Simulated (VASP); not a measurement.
```yaml
crystal:
  lattice:
    - [-1.45989, 1.45989, 1.45989]
    - [1.45989, -1.45989, 1.45989]
    - [1.45989, 1.45989, -1.45989]
  atoms:
    - { symbol: V, position: [0.00000, 0.00000, 0.00000] }
```

Computed with LDA (Ceperley-Alder, Perdew-Zunger), VASP's LDA PAW potentials (set 64) (plane waves; VASP 6.6.1). Settings: 480 eV cut-off, 20×20×20 Γ-centred mesh, first-order Methfessel-Paxton smearing of 0.10 eV, potentials V_sv.

Each row applies one change to this cell, which was relaxed at other settings and keeps the small stress of the first row; at a fixed cut-off the stress holds a Pulay part, so it need not integrate to ΔE exactly. Stress is in GPa, positive when the cell is compressed.

```csv
change,ΔE (meV/atom),σxx,σyy,σzz,"largest shear component, with its sign (GPa)",largest force (eV/Å)
none,0.0,1.57,1.57,1.57,0.00,0.000
uniaxial strain of +0.5 % along z,-0.5,0.77,0.77,-0.01,0.00,0.000
uniaxial strain of -0.5 % along z,1.1,2.40,2.40,3.21,0.00,0.000
uniaxial strain of +1.0 % along z,-0.3,-0.03,-0.03,-1.54,0.00,0.000
uniaxial strain of -1.0 % along z,2.8,3.25,3.25,4.89,0.00,0.000
uniaxial strain of +1.5 % along z,0.4,-0.81,-0.81,-3.03,0.00,0.000
uniaxial strain of -1.5 % along z,5.3,4.13,4.13,6.61,0.00,0.000
uniaxial strain of +2.0 % along z,1.7,-1.58,-1.58,-4.47,0.00,0.000
uniaxial strain of -2.0 % along z,8.4,5.02,5.02,8.37,0.00,0.000
uniaxial strain of +2.5 % along z,3.5,-2.33,-2.33,-5.88,0.00,0.000
uniaxial strain of -2.5 % along z,12.1,5.94,5.94,10.16,0.00,0.000
uniaxial strain of +3.0 % along z,(withheld),(withheld),(withheld),(withheld),(withheld),(withheld)
uniaxial strain of -3.0 % along z,(withheld),(withheld),(withheld),(withheld),(withheld),(withheld)
```

**Question.** Some entries are withheld; supply them.

**Answer.** 
- uniaxial strain of +3.0 % along z, ΔE (meV/atom): 5.9
- uniaxial strain of +3.0 % along z, σxx: -3.05
- uniaxial strain of +3.0 % along z, σyy: -3.05
- uniaxial strain of +3.0 % along z, σzz: -7.26
- uniaxial strain of +3.0 % along z, largest shear component, with its sign (GPa): 0.00
- uniaxial strain of +3.0 % along z, largest force (eV/Å): 0.000
- uniaxial strain of -3.0 % along z, ΔE (meV/atom): 16.6
- uniaxial strain of -3.0 % along z, σxx: 6.89
- uniaxial strain of -3.0 % along z, σyy: 6.89
- uniaxial strain of -3.0 % along z, σzz: 11.98
- uniaxial strain of -3.0 % along z, largest shear component, with its sign (GPa): 0.00
- uniaxial strain of -3.0 % along z, largest force (eV/Å): 0.000

Failed runs are left out, and for metals the shear rows, which the mesh's noise covers.

The compound is V in the bcc structure. The run is not spin-polarised, so no magnetic state was tried.
